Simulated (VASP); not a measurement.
Calculation: PBEsol GGA, VASP's PBE PAW potentials (set 64) (plane waves; VASP).

VASP input:

**KPOINTS**
```
kpoints
0
G
 6 6 6
```

File POSCAR:
```
TlBiS2
1.0
  2.0390158168   1.1772263175   7.2360461195
 -2.0390158168   1.1772263175   7.2360461195
  0.0000000000  -2.3544526350   7.2360461195
Tl Bi S
1 1 2
Cartesian
  0.0000000000   0.0000000000  10.8540691793
  0.0000000000   0.0000000000   0.0000000000
  0.0000000000   0.0000000000   5.6660902034
  0.0000000000  -0.0000000000  16.0420481551
```

INCAR:
```
# general
SYSTEM  = TlBiS2
PREC    = Accurate
ENCUT   = 400
LREAL   = F
LASPH   = T

# electronic loop
EDIFF   = 1E-6
NELM    = 100   # most electronic steps
ALGO    = Normal
LMAXMIX = 4   # l cut-off of mixed one-centre charges

# smearing
ISMEAR  = 0
SIGMA   = 0.05   # width (eV)

# functional
GGA     = PS   # PBEsol

# ions
IBRION  = 2   # conjugate gradients
NSW     = 60   # most ionic steps
ISIF    = 3   # ions, shape and volume
EDIFFG  = -0.02

# output
LWAVE   = F
LCHARG  = F
```

POTCAR, in this order: Tl_d Bi_d S (PBE.64 set). Program: vasp_std.

What VASP printed:

**OSZICAR**
```
       N       E                     dE             d eps       ncg     rms          rms(c)
DAV:   1     0.291312849147E+03    0.29131E+03   -0.17400E+04  1536   0.137E+03
DAV:   2     0.438123777457E+01   -0.28693E+03   -0.28303E+03  1760   0.370E+02
DAV:   3    -0.176812571051E+02   -0.22062E+02   -0.21590E+02  1952   0.105E+02
DAV:   4    -0.181880448127E+02   -0.50679E+00   -0.50653E+00  1752   0.191E+01
DAV:   5    -0.182078510172E+02   -0.19806E-01   -0.19804E-01  2256   0.347E+00    0.716E+00
DAV:   6    -0.173741376808E+02    0.83371E+00   -0.27798E+00  1912   0.873E+00    0.533E+00
DAV:   7    -0.173844135774E+02   -0.10276E-01   -0.41880E-01  1840   0.283E+00    0.236E+00
DAV:   8    -0.173814241002E+02    0.29895E-02   -0.32860E-02  1848   0.139E+00    0.612E-01
DAV:   9    -0.173810218848E+02    0.40222E-03   -0.46534E-03  1920   0.451E-01    0.137E-01
DAV:  10    -0.173810961023E+02   -0.74218E-04   -0.60222E-04  1880   0.140E-01    0.677E-02
DAV:  11    -0.173811826523E+02   -0.86550E-04   -0.19562E-04  1928   0.837E-02    0.265E-02
DAV:  12    -0.173811705277E+02    0.12125E-04   -0.51951E-05  2096   0.457E-02    0.639E-03
DAV:  13    -0.173811716732E+02   -0.11456E-05   -0.68863E-06  1864   0.116E-02    0.282E-03
DAV:  14    -0.173811716542E+02    0.19011E-07   -0.45503E-07  1280   0.469E-03
   1 F= -.17381172E+02 E0= -.17381161E+02  d E =-.173812E+02
```

### OUTCAR
```
------------------------ aborting loop because EDIFF is reached ----------------------------------------
  FORCE on cell =-STRESS in cart. coord.  units (eV):
  Direction    XX          YY          ZZ          XY          YZ          ZX
  --------------------------------------------------------------------------------------
  Total        0.0653619      0.0653619     -0.0441206      0.0000000      0.0000000      0.0000000
  in kB        1.0048526      1.0048526     -0.6782961      0.0000000      0.0000000      0.0000000
  external PRESSURE =       0.4438030 kB  Pullay stress =       0.0000000 kB
  volume of cell :      104.22
      direct lattice vectors                 reciprocal lattice vectors
     2.039015817  1.177226317  7.236046120     0.245216342  0.141575723  0.046065673
    -2.039015817  1.177226317  7.236046120    -0.245216342  0.141575723  0.046065673
     0.000000000 -2.354452635  7.236046120     0.000000000 -0.283151445  0.046065673
  FREE ENERGIE OF THE ION-ELECTRON SYSTEM (eV)
  ---------------------------------------------------
  free  energy   TOTEN  =       -17.3811716542 eV

  energy  without entropy=      -17.3811500633  energy(sigma->0) =      -17.38116086

 reached required accuracy - stopping structural energy minimisation
```
(Selected blocks of OUTCAR.)

The structure comes from a computed database's TlBiS2 entry (R-3m); how it stands against other phases isn't given here. It was relaxed first. The start is the result of an earlier pass.
